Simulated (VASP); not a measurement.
OSZICAR of a VASP run on CaO (rock salt):

File OSZICAR:
```
       N       E                     dE             d eps       ncg     rms          rms(c)
DAV:   1     0.128193407746E+03    0.12819E+03   -0.88388E+03   848   0.138E+03
DAV:   2    -0.182057413422E+02   -0.14640E+03   -0.13920E+03   960   0.345E+02
DAV:   3    -0.250611343692E+02   -0.68554E+01   -0.68015E+01  1100   0.798E+01
DAV:   4    -0.252713809956E+02   -0.21025E+00   -0.21005E+00  1184   0.125E+01
DAV:   5    -0.252747751592E+02   -0.33942E-02   -0.33938E-02  1080   0.141E+00    0.768E+00
DAV:   6    -0.194713336340E+02    0.58034E+01   -0.55933E+00  1008   0.310E+01    0.277E+00
DAV:   7    -0.195461243305E+02   -0.74791E-01   -0.14674E+00  1156   0.119E+01    0.233E+00
DAV:   8    -0.204299313584E+02   -0.88381E+00   -0.18398E+00  1096   0.148E+01    0.227E+00
DAV:   9    -0.193552064743E+02    0.10747E+01   -0.86118E-01  1208   0.108E+01    0.252E-01
DAV:  10    -0.194542101011E+02   -0.99004E-01   -0.70203E-02   988   0.317E+00    0.123E-01
DAV:  11    -0.194544848441E+02   -0.27474E-03   -0.13362E-03  1160   0.359E-01    0.123E-01
DAV:  12    -0.194544838517E+02    0.99238E-06   -0.30644E-05  1088   0.436E-02    0.120E-01
DAV:  13    -0.194537258872E+02    0.75796E-03   -0.39193E-03  1040   0.764E-01    0.757E-02
DAV:  14    -0.194543070900E+02   -0.58120E-03   -0.33185E-04   856   0.239E-01    0.783E-02
DAV:  15    -0.194541396092E+02    0.16748E-03   -0.40310E-04   932   0.170E-01    0.320E-02
DAV:  16    -0.194541807179E+02   -0.41109E-04   -0.27537E-05   860   0.666E-02    0.320E-02
DAV:  17    -0.194541713281E+02    0.93897E-05   -0.37763E-05   852   0.733E-02    0.935E-03
DAV:  18    -0.194541743069E+02   -0.29787E-05   -0.80422E-06  1044   0.252E-02    0.259E-03
DAV:  19    -0.194541720180E+02    0.22889E-05   -0.60551E-07   552   0.114E-02    0.127E-03
DAV:  20    -0.194541741680E+02   -0.21501E-05   -0.22015E-07   424   0.573E-03    0.492E-04
DAV:  21    -0.194541736277E+02    0.54031E-06   -0.97296E-08   420   0.346E-03
   1 F= -.19454174E+02 E0= -.19454174E+02  d E =-.194542E+02
```

Task: Which electronic solver shows in the log?

Result: It is blocked Davidson (ALGO = Normal, or the opening steps of other solvers). The INCAR had ALGO = Normal.

Task: Can the final energy be trusted as converged?

Result: The run converged. It stopped with EDIFF = 1E-6, NELM = 100, NSW = 60 and EDIFFG = -0.01 after 1 ionic step (r2SCAN meta-GGA, plane waves, VASP's PBE PAW potentials (set 64)).

The compound is CaO in the rock salt structure. The cell was free to relax (ISIF = 3), but the starting cell already met EDIFFG, so it stayed as it was.
